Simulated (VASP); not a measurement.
A VASP calculation is set up with these files.

**POSCAR**
```
Mg2Si
1
    0.0000000000     3.2385000000     3.2385000000
    3.2385000000     0.0000000000     3.2385000000
    3.2385000000     3.2385000000     0.0000000000
Mg Si
2 1
Direct
  0.2500000000   0.2500000000   0.2500000000
  0.7500000000   0.7500000000   0.7500000000
  0.0000000000   0.0000000000   0.0000000000
```

### KPOINTS
```
Automatic mesh
0
Gamma
5 5 5
0 0 0
```

INCAR:
```
SYSTEM = Mg2Si
PREC = Accurate
ENCUT = 400
EDIFF = 1E-6
NELM = 100
ALGO = Normal
LREAL = .FALSE.
LASPH = .TRUE.
ISMEAR = 1
SIGMA = 1.0
GGA = PE
LWAVE = .FALSE.
LCHARG = .FALSE.
ISIF = 2
```

POTCAR, in this order: Mg Si (PBE.64 set). Program: vasp_std.

**Question.** What happens when VASP runs on this input?

**Answer.** There is a fault: SIGMA is far too large. The run ends without an error. Against the sound run, the energy per atom (σ→0) increases by 0.004 eV/atom; the pressure drops by 0.16 GPa; the band gap rises by 0.02 eV.

File standard output:
```
 POSCAR found type information on POSCAR MgSi
 POSCAR found :  2 types and       3 ions
 Reading from existing POTCAR
 Reading from existing POTCAR
 LDA part: xc-table for (Slater+PW92), standard interpolation
 POSCAR, INCAR and KPOINTS ok, starting setup
 WAVECAR not read
 entering main loop
       N       E                     dE             d eps       ncg     rms          rms(c)
DAV:   1     0.634970912155E+01    0.63497E+01   -0.25444E+03   160   0.601E+02
DAV:   2    -0.906497728491E+01   -0.15415E+02   -0.14564E+02   256   0.609E+01
DAV:   3    -0.934464902566E+01   -0.27967E+00   -0.27927E+00   184   0.105E+01
DAV:   4    -0.934646616271E+01   -0.18171E-02   -0.18172E-02   280   0.108E+00
DAV:   5    -0.934646699542E+01   -0.83271E-06   -0.83251E-06   208   0.211E-02    0.345E+00
DAV:   6    -0.883755544947E+01    0.50891E+00   -0.13427E+00   168   0.474E+00    0.186E+00
DAV:   7    -0.877957327337E+01    0.57982E-01   -0.33599E-01   200   0.261E+00    0.899E-01
DAV:   8    -0.877886312184E+01    0.71015E-03   -0.13044E-02   160   0.776E-01    0.229E-01
DAV:   9    -0.877875364305E+01    0.10948E-03   -0.44012E-04   264   0.130E-01    0.167E-01
DAV:  10    -0.877882975997E+01   -0.76117E-04   -0.38667E-04   168   0.101E-01    0.788E-02
DAV:  11    -0.877882060906E+01    0.91509E-05   -0.18353E-05   184   0.239E-02    0.386E-02
DAV:  12    -0.877881850213E+01    0.21069E-05   -0.12181E-05   184   0.174E-02    0.560E-03
DAV:  13    -0.877881855397E+01   -0.51842E-07   -0.28747E-07   104   0.406E-03
   1 F= -.87788186E+01 E0= -.88154706E+01  d E =0.109956E+00
```

OUTCAR:
```
------------------------ aborting loop because EDIFF is reached ----------------------------------------
  FORCE on cell =-STRESS in cart. coord.  units (eV):
  Direction    XX          YY          ZZ          XY          YZ          ZX
  --------------------------------------------------------------------------------------
  Total       -1.2215641     -1.2215641     -1.2215641      0.0000000      0.0000000      0.0000000
  in kB      -28.8114509    -28.8114509    -28.8114509      0.0000000      0.0000000      0.0000000
  external PRESSURE =     -28.8114509 kB  Pullay stress =       0.0000000 kB
  volume of cell :       67.93
      direct lattice vectors                 reciprocal lattice vectors
     0.000000000  3.238500000  3.238500000    -0.154392466  0.154392466  0.154392466
     3.238500000  0.000000000  3.238500000     0.154392466 -0.154392466  0.154392466
     3.238500000  3.238500000  0.000000000     0.154392466  0.154392466 -0.154392466
  FREE ENERGIE OF THE ION-ELECTRON SYSTEM (eV)
  ---------------------------------------------------
  free  energy   TOTEN  =        -8.7788185540 eV

  energy  without entropy=       -8.8887747443  energy(sigma->0) =       -8.81547062
```
(Selected blocks of OUTCAR.)

To mend it, set ISMEAR = 0, set SIGMA = 0.05.

The mended run (PBE GGA, plane waves, VASP's PBE PAW potentials (set 64)) converges, and its OSZICAR ends with
```
   1 F= -.88277744E+01 E0= -.88277744E+01  d E =-.190349E-10
```

The compound is Mg2Si in the antifluorite structure. The cell was not relaxed at this level.
